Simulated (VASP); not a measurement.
VASP runs on PbO (litharge) share one base input (PBE GGA, plane waves, VASP's PBE PAW potentials (set 64)) and change the settings named in each case.

### INCAR
```
# general
SYSTEM   =  PbO
PREC     =  Accurate
ENCUT    =  520
LREAL    =  .FALSE.
LASPH    =  .TRUE.

# electronic loop
EDIFF    =  1E-6
NELM     =  100
ALGO     =  Normal
LMAXMIX  =  4

# smearing
ISMEAR   =  0
SIGMA    =  0.05

# functional
GGA      =  PE

# ions
ISIF     =  2

# output
LWAVE    =  .FALSE.
LCHARG   =  .FALSE.
```

**KPOINTS**
```
kpoints
0
Gamma
  5 5 4
0 0 0
```

POSCAR:
```
PbO
1
    3.9687320000     0.0000000000     0.0000000000
    0.0000000000     3.9873450000     0.0000000000
    0.0000000000     0.0000000000     5.0422390000
Pb O
2 2
Direct
  0.5000000000   0.0000000000   0.7650000000
  0.0000000000   0.5000000000   0.2350000000
  0.5000000000   0.5000000000   0.0000000000
  0.0101980000   0.0000000000   0.0000000000
```

POTCAR, in this order: Pb_d O (PBE.64 set). Program: vasp_std.

```csv
change,E(σ→0) (eV/atom),pressure (GPa),largest force (eV/Å),plane waves
base run,-5.3543,4.51,0.451,2183
ENCUT = 250,-5.5177,-35.96,0.449,725
ENCUT = 275,-5.4329,-23.67,0.414,842
ENCUT = 375,-5.3678,-0.09,0.439,1331
ENCUT = 450,-5.3563,3.99,0.448,1745
ENCUT = 475,-5.3550,4.33,0.450,1888
ENCUT = 550,-5.3545,4.51,0.450,2360
ENCUT = 800,-5.3573,4.54,0.443,4118
```
 Unless said otherwise, spin-orbit coupling is left out, though it shifts the bands of the heavy elements here.

Left out are runs that ran out of time, are held back, or changed the cell or the kind of run, fixed moments of cells without a moment, rows past the twelfth, gaps on odd meshes, pressures of charged cells and columns that move by less than the noise.

The compound is PbO in a distorted litharge structure: a and b differ slightly, and one O atom is shifted off its ideal site along a, which lowers the symmetry and adds to the forces. The cell was not relaxed at this level, forces remain on its atoms.
